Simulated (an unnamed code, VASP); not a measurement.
# Mo2N: VASP beside the unnamed code, part 2 of 2

One calculation is typed for both programs; each brings its own data sets. How far apart do they land? The cell is taken from a series of runs on this material, whose earlier steps may have relaxed, scaled, displaced or heated it; both programs get it as it stands.

VASP 6.6.1 and the unnamed code.

So far: The structure; the unnamed code: zone-centre phonons, PBE.

## (3) VASP: zone-centre phonons, PBE

Level of this step: PBE, no spin polarisation; plane waves and PAW (N, Mo_sv) (VASP).

The same cell, functional, mesh and smearing now go to VASP, with its own data sets.

Lines of VASP's logs that name or quote its potential files are left out.

File INCAR:

```
SYSTEM = Mo2N
PREC = Accurate
ENCUT = 600
EDIFF = 1E-08
NELM = 120
ISMEAR = 1
SIGMA = 0.2
LREAL = .FALSE.
ALGO = Normal
GGA = PE
NBANDS = 22
LASPH = .TRUE.
LORBIT = 11
LWAVE = .FALSE.
LCHARG = .FALSE.
ISIF = 2
IBRION = 8
GGA_COMPAT = .FALSE.
NELMDL = -8
KPAR = 2
```

File POSCAR:

```
Mo2N
1.0
    2.8011454422      0.0000000000      0.0000000000
   -1.4005727211      2.5471562682      0.0000000000
    0.0000000000      0.0000000000     28.6000000000
N Mo
1 2
Direct
    0.0000000000      0.0000000000      0.3496503497
    0.3214039406      0.6428078812      0.3957719306
    0.6785960594      0.3571921188      0.3035287688
```

File KPOINTS:

```
Automatic mesh
0
Gamma
18 18 1
0 0 0
```

The projector-augmented-wave data sets are N and Mo_sv (PBE family, release 64).

Launch:

```sh
$ mpirun -np 2 vasp_std
```

Numbers of over 12 decimals in the logs are rounded to 6 here.

Log:

```text
[banner, memory and clock lines left out]
running    2 mpi-ranks, on    1 nodes
 distrk:  each k-point on    1 cores,    2 groups
 distr:  one band on    1 cores,    1 groups

 POSCAR found type information on POSCAR N Mo
 POSCAR found :  2 types and       3 ions
 LDA part: xc-table for (Slater+PW92), standard interpolation
 POSCAR, INCAR and KPOINTS ok, starting setup
 FFT: planning ... GRIDC
 FFT: planning ... GRID_SOFT
 FFT: planning ... GRID
 WAVECAR not read
 entering main loop
       N       E                     dE             d eps       ncg     rms          rms(c)
DAV:   1     0.311174129979E+03    0.31117E+03   -0.19641E+04  5324   0.134E+03
DAV:   2    -0.110617968783E+02   -0.32224E+03   -0.31043E+03  5136   0.353E+02
DAV:   3    -0.310813364452E+02   -0.20020E+02   -0.19061E+02  5078   0.778E+01
DAV:   4    -0.318211470563E+02   -0.73981E+00   -0.72048E+00  5026   0.134E+01
DAV:   5    -0.318460753827E+02   -0.24928E-01   -0.24787E-01  5106   0.201E+00
DAV:   6    -0.318471101739E+02   -0.10348E-02   -0.10345E-02  5362   0.330E-01
DAV:   7    -0.318471234381E+02   -0.13264E-04   -0.13263E-04  5146   0.353E-02
DAV:   8    -0.318471236931E+02   -0.25501E-06   -0.25493E-06  5310   0.486E-03    0.292E+01
DAV:   9    -0.285121788014E+02    0.33349E+01   -0.23287E+01  4714   0.327E+01    0.837E+00
DAV:  10    -0.281463770294E+02    0.36580E+00   -0.35495E+00  4636   0.116E+01    0.660E+00
DAV:  11    -0.280085881173E+02    0.13779E+00   -0.67908E-01  4546   0.617E+00    0.502E-01
DAV:  12    -0.280066404131E+02    0.19477E-02   -0.34520E-02  4618   0.150E+00    0.242E-01
DAV:  13    -0.280059983980E+02    0.64202E-03   -0.19040E-03  5306   0.344E-01    0.845E-02
DAV:  14    -0.280057585570E+02    0.23984E-03   -0.30783E-04  4858   0.118E-01    0.356E-02
[...]
DAV:  22    -0.280059434664E+02   -0.12736E-04   -0.68404E-07  3666   0.194E-03    0.456E-04
DAV:  23    -0.280059484214E+02   -0.49549E-05   -0.16672E-07  3772   0.140E-03    0.270E-04
DAV:  24    -0.280059514128E+02   -0.29914E-05   -0.10816E-07  3550   0.744E-04    0.120E-04
DAV:  25    -0.280059523780E+02   -0.96523E-06   -0.30296E-08  3110   0.354E-04    0.440E-05
DAV:  26    -0.280059525804E+02   -0.20235E-06   -0.39181E-09  2820   0.174E-04    0.180E-05
DAV:  27    -0.280059526394E+02   -0.59031E-07   -0.87993E-10  2664   0.865E-05    0.750E-06
DAV:  28    -0.280059526530E+02   -0.13575E-07   -0.73495E-11  2602   0.476E-05    0.369E-06
DAV:  29    -0.280059526575E+02   -0.44715E-08    0.15618E-10  2314   0.293E-05
   1 F= -.28005953E+02 E0= -.28006070E+02  d E =0.351673E-03
 Linear response reoptimize wavefunctions to high precision
DAV:   1    -0.280059526588E+02   -0.12933E-08    0.24223E-10  2542   0.167E-05
DAV:   2    -0.280059526588E+02   -0.65484E-10    0.26561E-10  2170   0.666E-06
 Linear response DOF=           6
 Linear response progress:
  Degree of freedom:   1/  6
       N       E                     dE             d eps       ncg     rms          rms(c)
RMM:   1    -0.238149879219E+00   -0.23815E+00    0.50239E-02  8471   0.234E+00
RMM:   2    -0.225437354264E+00    0.12713E-01   -0.20903E-02  6374   0.596E-01    0.273E-01
RMM:   3    -0.226707926035E+00   -0.12706E-02   -0.32390E-03  6730   0.202E-01    0.145E-01
RMM:   4    -0.228306562092E+00   -0.15986E-02   -0.67442E-04  6597   0.127E-01    0.270E-02
RMM:   5    -0.228371661421E+00   -0.65099E-04   -0.59935E-05  7557   0.332E-02    0.692E-03
RMM:   6    -0.228315140490E+00    0.56521E-04   -0.52722E-06  7273   0.869E-03    0.212E-03
RMM:   7    -0.228313189947E+00    0.19505E-05   -0.49391E-07  7356   0.279E-03    0.628E-04
RMM:   8    -0.228317144998E+00   -0.39551E-05   -0.23568E-07  7726   0.951E-04    0.302E-04
RMM:   9    -0.228320016880E+00   -0.28719E-05   -0.13840E-07  7258   0.400E-04    0.581E-05
RMM:  10    -0.228319441614E+00    0.57527E-06   -0.75474E-08  7853   0.120E-04    0.169E-05
RMM:  11    -0.228319455909E+00   -0.14295E-07   -0.46315E-08  7415   0.418E-05    0.624E-06
RMM:  12    -0.228319409538E+00    0.46371E-07   -0.82209E-09  7633   0.140E-05    0.266E-06
RMM:  13    -0.228319406523E+00    0.30146E-08   -0.80975E-09  6612   0.714E-06    0.885E-07
 first order change of Fermi-energy  -0.10061E-01
 force on displaced ion       1 direction 1 :   0.062   0.000   0.000
 Linear response progress:
  Degree of freedom:   2/  6
       N       E                     dE             d eps       ncg     rms          rms(c)
RMM:   1    -0.241568962936E+00   -0.24157E+00    0.52646E-02  8544   0.241E+00
RMM:   2    -0.226493423697E+00    0.15076E-01   -0.21096E-02  6274   0.615E-01    0.294E-01
RMM:   3    -0.227729881098E+00   -0.12365E-02   -0.35584E-03  6733   0.217E-01    0.160E-01
RMM:   4    -0.230362897488E+00   -0.26330E-02   -0.21911E-03  6269   0.200E-01    0.203E-01
RMM:   5    -0.229272634089E+00    0.10903E-02   -0.68831E-04  6173   0.134E-01    0.249E-02
RMM:   6    -0.229244512873E+00    0.28121E-04   -0.61221E-05  7287   0.372E-02    0.598E-03
RMM:   7    -0.229211563872E+00    0.32949E-04   -0.54220E-06  6831   0.842E-03    0.244E-03
RMM:   8    -0.229208394919E+00    0.31690E-05   -0.45479E-07  7210   0.302E-03    0.668E-04
RMM:   9    -0.229210461193E+00   -0.20663E-05   -0.44493E-07  7894   0.950E-04    0.258E-04
RMM:  10    -0.229211458545E+00   -0.99735E-06    0.10655E-07  7269   0.308E-04    0.766E-05
[...]
RMM:   1    -0.733715832081E+00   -0.73372E+00    0.38195E+00  7629   0.207E+01
RMM:   2    -0.534909152797E+00    0.19881E+00   -0.29840E-01 10429   0.382E+00    0.206E-01
RMM:   3    -0.533167033203E+00    0.17421E-02   -0.10754E-02 14314   0.615E-01    0.115E-01
RMM:   4    -0.531520348951E+00    0.16467E-02   -0.17457E-03 15348   0.229E-01    0.415E-02
RMM:   5    -0.531361653775E+00    0.15870E-03   -0.38662E-04 15805   0.850E-02    0.420E-02
RMM:   6    -0.531325927605E+00    0.35726E-04   -0.13087E-04 14258   0.468E-02    0.780E-03
RMM:   7    -0.531447905722E+00   -0.12198E-03   -0.35651E-05 14711   0.227E-02    0.301E-03
RMM:   8    -0.531520557126E+00   -0.72651E-04   -0.27445E-05 14486   0.107E-02    0.102E-03
RMM:   9    -0.531537961234E+00   -0.17404E-04   -0.25385E-05 16416   0.533E-03    0.270E-04
RMM:  10    -0.531537280787E+00    0.68045E-06   -0.27034E-05 15413   0.277E-03    0.182E-04
RMM:  11    -0.531539461645E+00   -0.21809E-05   -0.20281E-05 15318   0.185E-03    0.998E-05
RMM:  12    -0.531539802303E+00   -0.34066E-06   -0.13811E-05 15015   0.124E-03    0.251E-05
RMM:  13    -0.531539475899E+00    0.32640E-06   -0.90644E-06 15336   0.772E-04    0.491E-05
RMM:  14    -0.531540011404E+00   -0.53551E-06   -0.61502E-06 15446   0.515E-04    0.473E-05
RMM:  15    -0.531539884797E+00    0.12661E-06   -0.38683E-06 15063   0.333E-04    0.673E-05
RMM:  16    -0.531540203795E+00   -0.31900E-06   -0.27135E-06 14453   0.240E-04    0.633E-05
RMM:  17    -0.531540305340E+00   -0.10155E-06   -0.17310E-06 16273   0.160E-04    0.641E-05
RMM:  18    -0.531540518620E+00   -0.21328E-06   -0.11817E-06 14565   0.118E-04    0.585E-05
 first order change of Fermi-energy   0.44141E-02
 force on displaced ion       2 direction 1 :  -2.976   0.021  -0.015
 Linear response progress:
  Degree of freedom:   5/  6
       N       E                     dE             d eps       ncg     rms          rms(c)
RMM:   1    -0.747847776221E+00   -0.74785E+00    0.37055E+00  4199   0.207E+01
RMM:   2    -0.545011892144E+00    0.20284E+00   -0.30491E-01  5807   0.389E+00    0.214E-01
RMM:   3    -0.543737912840E+00    0.12740E-02   -0.11657E-02  7883   0.619E-01    0.124E-01
RMM:   4    -0.542480077943E+00    0.12578E-02   -0.21698E-03  8467   0.233E-01    0.778E-02
RMM:   5    -0.542359948637E+00    0.12013E-03   -0.64925E-04  7615   0.116E-01    0.640E-02
RMM:   6    -0.542252677052E+00    0.10727E-03   -0.14470E-04  7510   0.579E-02    0.680E-03
RMM:   7    -0.542346754385E+00   -0.94077E-04   -0.35778E-05  8570   0.244E-02    0.335E-03
RMM:   8    -0.542387374560E+00   -0.40620E-04   -0.15465E-05  8171   0.887E-03    0.221E-03
RMM:   9    -0.542436956046E+00   -0.49581E-04   -0.62861E-06  7768   0.600E-03    0.514E-04
RMM:  10    -0.542432612648E+00    0.43434E-05   -0.37785E-06  8018   0.298E-03    0.180E-04
RMM:  11    -0.542435162353E+00   -0.25497E-05   -0.22208E-06  9134   0.173E-03    0.960E-05
RMM:  12    -0.542435755096E+00   -0.59274E-06   -0.16278E-07  8313   0.101E-03    0.458E-05
RMM:  13    -0.542436022640E+00   -0.26754E-06   -0.27453E-07  9107   0.641E-04    0.342E-05
RMM:  14    -0.542437053229E+00   -0.10306E-05   -0.27024E-07  7969   0.451E-04    0.148E-05
RMM:  15    -0.542437117591E+00   -0.64362E-07   -0.75110E-08  9357   0.282E-04    0.123E-05
RMM:  16    -0.542437578806E+00   -0.46121E-06   -0.20434E-09  7629   0.210E-04    0.747E-06
RMM:  17    -0.542437602889E+00   -0.24083E-07    0.45990E-08  8661   0.136E-04    0.371E-06
RMM:  18    -0.542437564432E+00    0.38457E-07    0.42324E-08  8128   0.904E-05    0.366E-06
RMM:  19    -0.542437677918E+00   -0.11349E-06    0.39365E-09  7630   0.676E-05    0.227E-06
RMM:  20    -0.542437634222E+00    0.43696E-07    0.24192E-08  7903   0.473E-05    0.205E-06
RMM:  21    -0.542437669445E+00   -0.35224E-07    0.92185E-09  7759   0.352E-05    0.105E-06
RMM:  22    -0.542437686844E+00   -0.17399E-07    0.87745E-09  7520   0.253E-05    0.109E-06
RMM:  23    -0.542437696096E+00   -0.92516E-08    0.42990E-09  7062   0.210E-05    0.656E-07
 first order change of Fermi-energy   0.89666E-01
 force on displaced ion       2 direction 2 :  -0.000  -3.238   0.108
 Linear response progress:
  Degree of freedom:   6/  6
       N       E                     dE             d eps       ncg     rms          rms(c)
RMM:   1    -0.101958898893E+01   -0.10196E+01    0.36101E+00  4252   0.207E+01
RMM:   2    -0.811360808392E+00    0.20823E+00   -0.33023E-01  5857   0.388E+00    0.566E-01
RMM:   3    -0.812400376950E+00   -0.10396E-02   -0.77682E-03  7667   0.535E-01    0.358E-01
RMM:   4    -0.819787880343E+00   -0.73875E-02   -0.98957E-03  7105   0.435E-01    0.506E-01
RMM:   5    -0.811758167028E+00    0.80297E-02   -0.38065E-03  6318   0.309E-01    0.302E-02
RMM:   6    -0.811759069804E+00   -0.90278E-06   -0.35785E-04  7927   0.768E-02    0.898E-03
RMM:   7    -0.811777631432E+00   -0.18562E-04   -0.43148E-05  8086   0.256E-02    0.470E-03
RMM:   8    -0.811798943158E+00   -0.21312E-04   -0.89473E-06  8474   0.108E-02    0.238E-03
RMM:   9    -0.811808604295E+00   -0.96611E-05   -0.42749E-06  8266   0.580E-03    0.109E-03
RMM:  10    -0.811804823891E+00    0.37804E-05   -0.25206E-06  7994   0.285E-03    0.276E-04
RMM:  11    -0.811802854808E+00    0.19691E-05   -0.34746E-06  8171   0.146E-03    0.144E-04
RMM:  12    -0.811802942241E+00   -0.87432E-07   -0.30173E-06  8066   0.925E-04    0.710E-05
RMM:  13    -0.811802947581E+00   -0.53404E-08   -0.18902E-06  8287   0.582E-04    0.464E-05
RMM:  14    -0.811803293385E+00   -0.34580E-06   -0.13081E-06  8151   0.417E-04    0.298E-05
RMM:  15    -0.811803376814E+00   -0.83429E-07   -0.86098E-07  8533   0.286E-04    0.165E-05
RMM:  16    -0.811803382936E+00   -0.61216E-08   -0.53228E-07  8046   0.196E-04    0.103E-05
RMM:  17    -0.811803428098E+00   -0.45162E-07   -0.36016E-07  8243   0.120E-04    0.601E-06
RMM:  18    -0.811803498262E+00   -0.70164E-07   -0.24844E-07  8130   0.943E-05    0.356E-06
RMM:  19    -0.811803537003E+00   -0.38741E-07   -0.16728E-07  8002   0.689E-05    0.187E-06
RMM:  20    -0.811803576426E+00   -0.39423E-07   -0.11221E-07  7569   0.502E-05    0.114E-06
RMM:  21    -0.811803591967E+00   -0.15541E-07   -0.82620E-08  7049   0.351E-05    0.101E-06
RMM:  22    -0.811803602749E+00   -0.10782E-07   -0.55239E-08  7166   0.247E-05    0.728E-07
RMM:  23    -0.811803608211E+00   -0.54617E-08   -0.33028E-08  7458   0.164E-05    0.538E-07
 first order change of Fermi-energy  -0.22030E+00
 force on displaced ion       2 direction 3 :   0.000   0.145 -12.025
 Linear response finished
```

Parts of OUTCAR (step 3):

```text
ion  position               nearest neighbor table
   1  0.000  0.000  0.350-   2 2.10   3 2.10   2 2.13   3 2.13   3 2.13   2 2.13
   2  0.321  0.643  0.396-   1 2.10   1 2.13   1 2.13   3 3.07   3 3.07   3 3.20
   3  0.679  0.357  0.304-   1 2.10   1 2.13   1 2.13   2 3.07   2 3.07   2 3.20

  LATTYP: Found a base centered orthorhombic cell.
 ALAT       =     2.8011454422
 B/A-ratio  =     1.8186533479
 C/A-ratio  =    10.2101088966

 Subroutine GETGRP returns: Found  4 space group operations
 (whereof  2 operations were pure point group operations)

The static configuration has the point symmetry C_1h.
 The point group associated with its full space group is C_2h.

 Found     91 irreducible k-points:

   k-points           NKPTS =     91   k-points in BZ     NKDIM =     91   number of bands    NBANDS=     22

   dimension x,y,z NGX =    24 NGY =   24 NGZ =  240
   dimension x,y,z NGXF=    48 NGYF=   48 NGZF=  480

   ENCUT  =  600.0 eV  44.10 Ry    6.64 a.u.   5.59  5.81 57.12*2*pi/ulx,y,z

   NELECT =      33.0000    total number of electrons

 k-points in reciprocal lattice and weights: Automatic mesh
   0.00000000  0.00000000  0.00000000       0.003
   0.05555556  0.00000000  0.00000000       0.012
   0.11111111  0.00000000  0.00000000       0.012
   0.16666667  0.00000000  0.00000000       0.012
   0.22222222  0.00000000  0.00000000       0.012
   0.27777778  0.00000000  0.00000000       0.012
   0.33333333  0.00000000  0.00000000       0.012
   0.38888889 -0.00000000  0.00000000       0.012
   0.44444444  0.00000000  0.00000000       0.012
[...]
0.11111111  0.44444444  0.00000000       0.006
   0.00000000  0.50000000  0.00000000       0.003

 average (electrostatic) potential at core
       1 -72.6063       2 -84.0253       3 -84.0253

  Total       -1.1528875     -1.5210009      0.0569492      0.0000000     -0.0011167      0.0000000
  in kB       -9.0519104    -11.9421570      0.4471372      0.0000000     -0.0087676      0.0000000
  external PRESSURE =      -6.8489767 kB  Pullay stress =       0.0000000 kB

  energy-cutoff  :      600.00
  volume of cell :      204.06
      direct lattice vectors                 reciprocal lattice vectors
     2.801145442  0.000000000  0.000000000     0.356996815  0.196297340  0.000000000
    -1.400572721  2.547156268  0.000000000     0.000000000  0.392594680  0.000000000
     0.000000000  0.000000000 28.600000000     0.000000000  0.000000000  0.034965035

 POSITION                                       TOTAL-FORCE (eV/Angst)
 -----------------------------------------------------------------------------------
      0.00000      0.00000     10.00000         0.000000      0.000000      0.000000
      0.00000      1.63733     11.31908         0.000000     -0.000474      0.044959
      1.40057      0.90982      8.68092         0.000000      0.000474     -0.044959
 -----------------------------------------------------------------------------------
    total drift:                               -0.000000      0.000003      0.000007

 Eigenvectors and eigenvalues of the dynamical matrix
 ----------------------------------------------------

   1 f  =   18.207276 THz   114.399688 2PiTHz  607.329351 cm-1    75.299209 meV
             X         Y         Z           dx          dy          dz
      0.000000  0.000000 10.000000     0.000000   -0.004341    0.965320
      0.000000  1.637332 11.319077    -0.000000    0.000713   -0.184576
      1.400573  0.909824  8.680923     0.000000    0.000713   -0.184576

   2 f  =    9.110914 THz    57.245559 2PiTHz  303.907370 cm-1    37.679695 meV
             X         Y         Z           dx          dy          dz
      0.000000  0.000000 10.000000    -0.000000    0.965720    0.004699
      0.000000  1.637332 11.319077     0.000000   -0.183523    0.000223
      1.400573  0.909824  8.680923    -0.000000   -0.183523    0.000223

   3 f  =    6.220217 THz    39.082776 2PiTHz  207.484106 cm-1    25.724739 meV
             X         Y         Z           dx          dy          dz
      0.000000  0.000000 10.000000    -0.000000    0.000000   -0.000000
      0.000000  1.637332 11.319077     0.000000   -0.014046    0.706967
      1.400573  0.909824  8.680923    -0.000000    0.014046   -0.706967

   4 f  =    3.897392 THz    24.488037 2PiTHz  130.003010 cm-1    16.118312 meV
             X         Y         Z           dx          dy          dz
      0.000000  0.000000 10.000000     0.000000   -0.000000   -0.000000
      0.000000  1.637332 11.319077    -0.707107    0.000000   -0.000000
      1.400573  0.909824  8.680923     0.707107   -0.000000   -0.000000

   5 f  =    3.300788 THz    20.739462 2PiTHz  110.102432 cm-1    13.650956 meV
             X         Y         Z           dx          dy          dz
      0.000000  0.000000 10.000000     0.000000   -0.000000   -0.000000
      0.000000  1.637332 11.319077     0.000000    0.706967    0.014046
      1.400573  0.909824  8.680923    -0.000000   -0.706967   -0.014046

   6 f  =    0.090148 THz     0.566416 2PiTHz    3.007013 cm-1     0.372822 meV
             X         Y         Z           dx          dy          dz
      0.000000  0.000000 10.000000     0.178005    0.000000   -0.000000
      0.000000  1.637332 11.319077     0.695814    0.000000   -0.000000
      1.400573  0.909824  8.680923     0.695814    0.000000   -0.000000

   7 f/i=    0.000817 THz     0.005131 2PiTHz    0.027240 cm-1     0.003377 meV
             X         Y         Z           dx          dy          dz
      0.000000  0.000000 10.000000     0.000000   -0.202314    0.164553
      0.000000  1.637332 11.319077     0.000000   -0.529669    0.430635
      1.400573  0.909824  8.680923     0.000000   -0.529669    0.430635

   8 f/i=    0.018994 THz     0.119341 2PiTHz    0.633560 cm-1     0.078551 meV
             X         Y         Z           dx          dy          dz
      0.000000  0.000000 10.000000    -0.000000   -0.162586   -0.202625
      0.000000  1.637332 11.319077    -0.000000   -0.431010   -0.529608
      1.400573  0.909824  8.680923    -0.000000   -0.431010   -0.529608

   9 f/i=    1.059638 THz     6.657900 2PiTHz   35.345709 cm-1     4.382307 meV
             X         Y         Z           dx          dy          dz
      0.000000  0.000000 10.000000    -0.984030   -0.000000    0.000000
      0.000000  1.637332 11.319077     0.125868   -0.000000    0.000000
      1.400573  0.909824  8.680923     0.125868   -0.000000    0.000000

 ELASTIC MODULI CONTR FROM IONIC RELAXATION (kBar)
 Direction    XX          YY          ZZ          XY          YZ          ZX
 --------------------------------------------------------------------------------
 XX        -332.4293   -210.2424   -340.4373      0.0000     43.2025     -0.0000
 YY        -210.2424   -342.1290   -330.3012      0.0000    -43.7535     -0.0000
 ZZ        -340.4373   -330.3012   -411.8601      0.0000      5.1665     -0.0000
 XY           0.0000      0.0000      0.0000    -14.2090      0.0000     39.8474
 YZ          43.2025    -43.7535      5.1665      0.0000    -29.7675     -0.0000
 ZX          -0.0000     -0.0000     -0.0000     39.8474     -0.0000   -111.7471
 --------------------------------------------------------------------------------
```

This run has no spin polarisation, so a moment on Mo, if there is one, isn't seen. Its electron count is odd, so without a moment it is a metal by construction. Energies printed during the response cycles are not total energies of the cell.

## (4) Differences

Known differences besides the potentials themselves: the unnamed code cuts the interaction across the vacuum, VASP repeats the sheet without a dipole correction; the cutoff is 420 eV in the unnamed code and 600 eV in VASP. Total energies have different zeros and are not compared.

Compared:

| quantity | unnamed code | VASP | difference |
| --- | --- | --- | --- |
| optical mode 1 (imaginary, printed as negative) (cm⁻¹) | -37.6 | -35.3 | -2.3 |
| optical mode 2 (cm⁻¹) | 109.6 | 110.1 | -0.44 % |
| optical mode 3 (cm⁻¹) | 129.7 | 130.0 | -0.26 % |
| optical mode 4 (cm⁻¹) | 206.5 | 207.5 | -0.48 % |
| optical mode 5 (cm⁻¹) | 302.7 | 303.9 | -0.39 % |
| optical mode 6 (cm⁻¹) | 605.9 | 607.3 | -0.23 % |

Modes are paired by rising frequency, not by their patterns, so a pair may set unlike modes beside each other; they are those without the splitting of longitudinal modes. Where the cell holds vacuum, a pressure given here is an average over it and none of the material.

## (5) Results

```json
{
  "r.m.s. difference of the optical zone-centre modes, each program's sorted by frequency (zone-centre phonons, PBE)": "1.3 cm⁻¹"
}
```

In words: The r.m.s. difference of the optical zone-centre modes, each program's sorted by frequency is 1.3 cm⁻¹ (zone-centre phonons, PBE). Such differences can come from data sets, numerical settings and the points named under the comparisons, not from the functional's error against experiment.

[Lines on the potential files, build, host, timing and source positions are cut from VASP's logs without a mark.]

[Logs are printed without paths, hosts, clocks, repeated set-up lines and the standing remarks that a program may print on its own settings, such as how far it seeks lower states.]

[Hosts, paths, dates, database ids (printed as entryN), source tags and the programs' standing remarks are cut or masked in the printed files.]

[VASP runs that did not converge can be left out without a line of their own.]
